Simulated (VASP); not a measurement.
Calculation: PBE GGA, VASP's PBE PAW potentials (set 64) (plane waves; VASP).

A VASP calculation is set up with these files.

POSCAR:
```
PtSe2
1.0
  1.8798552993  -3.2560051381   0.0000000000
  1.8798552993   3.2560051381   0.0000000000
  0.0000000000   0.0000000000   6.0608694389
Pt Se
1 2
Cart
  0.1999999998   0.0000000000   0.0000000000
  1.8798552993   1.0853372167   1.3022279017
  1.8798552993  -1.0853372167   4.7586415372
```

File KPOINTS:
```
Automatic mesh
0
Gamma
6 6 4
0 0 0
```

### INCAR
```
# general
SYSTEM  = PtSe2
PREC    = Accurate
ENCUT   = 480
LREAL   = .FALSE.   # projection in real space or not
LASPH   = .TRUE.   # aspherical one-centre terms

# electronic loop
EDIFF   = 1E-7
NELM    = 100   # most electronic steps
ALGO    = Normal
LMAXMIX = 6   # l cut-off of mixed one-centre charges

# smearing
ISMEAR  = 0
SIGMA   = 0.05   # width (eV)

# functional
GGA     = PE

# ions
ISIF    = 2   # forces and stress, cell fixed

# output
LWAVE   = .FALSE.
LCHARG  = .FALSE.
```

POTCAR, in this order: Pt Se (PBE.64 set). Program: vasp_std.

Output of the run:

### OSZICAR
```
       N       E                     dE             d eps       ncg     rms          rms(c)
DAV:   1     0.115712986304E+03    0.11571E+03   -0.94437E+03  1410   0.118E+03
DAV:   2    -0.953863117127E+01   -0.12525E+03   -0.12233E+03  1830   0.225E+02
DAV:   3    -0.148007932239E+02   -0.52622E+01   -0.52425E+01  1697   0.506E+01
DAV:   4    -0.148554068308E+02   -0.54614E-01   -0.54600E-01  1767   0.538E+00
DAV:   5    -0.148561391633E+02   -0.73233E-03   -0.73232E-03  1774   0.600E-01    0.127E+01
DAV:   6    -0.142260729775E+02    0.63007E+00   -0.50925E+00  1424   0.236E+01    0.737E+00
DAV:   7    -0.140311415486E+02    0.19493E+00   -0.10009E+00  1438   0.109E+01    0.374E+00
DAV:   8    -0.140138465276E+02    0.17295E-01   -0.74601E-02  1620   0.196E+00    0.812E-01
DAV:   9    -0.140096646898E+02    0.41818E-02   -0.13399E-02  1620   0.129E+00    0.188E-01
DAV:  10    -0.140099762283E+02   -0.31154E-03   -0.19979E-03  1704   0.326E-01    0.557E-02
DAV:  11    -0.140099909866E+02   -0.14758E-04   -0.57585E-05  1858   0.729E-02    0.284E-02
DAV:  12    -0.140100002520E+02   -0.92654E-05   -0.26407E-05  1634   0.392E-02    0.276E-03
DAV:  13    -0.140100009093E+02   -0.65731E-06   -0.16774E-06  1844   0.934E-03    0.130E-03
DAV:  14    -0.140100011590E+02   -0.24972E-06   -0.23382E-07  1470   0.344E-03    0.965E-04
DAV:  15    -0.140100013105E+02   -0.15149E-06   -0.45339E-08  1315   0.153E-03    0.224E-04
DAV:  16    -0.140100013068E+02    0.37151E-08   -0.55873E-09   964   0.622E-04
   1 F= -.14010001E+02 E0= -.14010001E+02  d E =-.278079E-11
```

OUTCAR:
```
------------------------ aborting loop because EDIFF is reached ----------------------------------------
  FORCE on cell =-STRESS in cart. coord.  units (eV):
  Direction    XX          YY          ZZ          XY          YZ          ZX
  --------------------------------------------------------------------------------------
  Total        1.2626758      0.6719208      0.7247502      0.0000000      0.6694343      0.0000000
  in kB       27.2664131     14.5095600     15.6503654      0.0000000     14.4558671      0.0000000
  external PRESSURE =      19.1421128 kB  Pullay stress =       0.0000000 kB
  volume of cell :       74.19
      direct lattice vectors                 reciprocal lattice vectors
     1.879855299 -3.256005138  0.000000000     0.265977919 -0.153562411  0.000000000
     1.879855299  3.256005138  0.000000000     0.265977919  0.153562411  0.000000000
     0.000000000  0.000000000  6.060869439     0.000000000  0.000000000  0.164992830
 POSITION                                       TOTAL-FORCE (eV/Angst)
 -----------------------------------------------------------------------------------
      0.20000      0.00000      0.00000        -2.924047      0.000000      0.000000
      1.87986      1.08534      1.30223         1.462023      0.257103      0.279666
      1.87986     -1.08534      4.75864         1.462023     -0.257103     -0.279666
 -----------------------------------------------------------------------------------
    total drift:                                0.000075     -0.000000      0.000000
  FREE ENERGIE OF THE ION-ELECTRON SYSTEM (eV)
  ---------------------------------------------------
  free  energy   TOTEN  =       -14.0100013068 eV

  energy  without entropy=      -14.0100013068  energy(sigma->0) =      -14.01000131
```
(Selected blocks of OUTCAR.)

Without a dispersion term in the relaxation, distances and binding between the weakly bound layers, chains or molecules are unreliable, and so is what depends on them.

The compound is PtSe2 in the 1T layered structure. This cell was strained or had an atom moved on purpose.
